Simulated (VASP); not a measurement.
Calculation: PBE GGA, VASP's PBE PAW potentials (set 64) (plane waves; VASP 6.6.1).

VASP input:

**POSCAR**
```
PdIn
1.0
  3.0743439692   0.0000000000   0.0000000000
  0.0000000000   3.0743439692   0.0000000000
  0.0000000000   0.0000000000   3.0743439692
In Pd
1 1
Direct
  0.5000000000   0.5000000000   0.5000000000
  0.0000000000   0.0000000000   0.0000000000
```

### KPOINTS
```
Automatic mesh
0
Gamma
12 12 12
0 0 0
```

### INCAR
```
ALGO=Normal
EDIFF=1E-6
EDIFFG=-0.02
ENCUT=500
GGA=PE
IBRION=2
ISIF=3
ISMEAR=1
LASPH=.TRUE.
LCHARG=.FALSE.
LMAXMIX=4
LREAL=.FALSE.
LWAVE=.FALSE.
NELM=100
NSW=40
PREC=Accurate
PSTRESS=450
SIGMA=0.1
SYSTEM=PdIn
```

POTCAR, in this order: In_d Pd (PBE.64 set). Program: vasp_std.

Unless said otherwise, spin-orbit coupling is left out, though it shifts the bands of the heavy elements here.

**Question.** Predict the energy per atom (σ→0), band gap (on the k-mesh).

**Answer.** 
```json
{
  "energy per atom (σ→0)": "-3.979 eV/atom",
  "band gap (on the k-mesh)": "none (metal, semimetal or under 0.01 eV)"
}
```

File OSZICAR:
```
...
DAV:   5    -0.824719499437E+01   -0.57362E-02   -0.57361E-02  3851   0.224E+00    0.106E+01
DAV:   6    -0.802421075397E+01    0.22298E+00   -0.41571E-01  3080   0.109E+01    0.527E+00
DAV:   7    -0.796591052368E+01    0.58300E-01   -0.76278E-02  3298   0.715E+00    0.176E+00
DAV:   8    -0.795882409054E+01    0.70864E-02   -0.12989E-02  2807   0.130E+00    0.449E-01
DAV:   9    -0.795797357148E+01    0.85052E-03   -0.20114E-03  3332   0.870E-01    0.571E-02
DAV:  10    -0.795797635540E+01   -0.27839E-05   -0.42597E-05  3467   0.130E-01    0.292E-02
DAV:  11    -0.795797703140E+01   -0.67600E-06   -0.26632E-06  2918   0.186E-02
   1 F= 0.20332218E+00 E0= 0.20334561E+00  d E =0.203322E+00
```

The compound is PdIn in the CsCl type structure. It was relaxed first under an external pressure of 45 GPa. F and E0 in the last line of OSZICAR are enthalpies, which include the pressure–volume term. The electron count is odd and the run is not spin-polarised, which forces a metal.
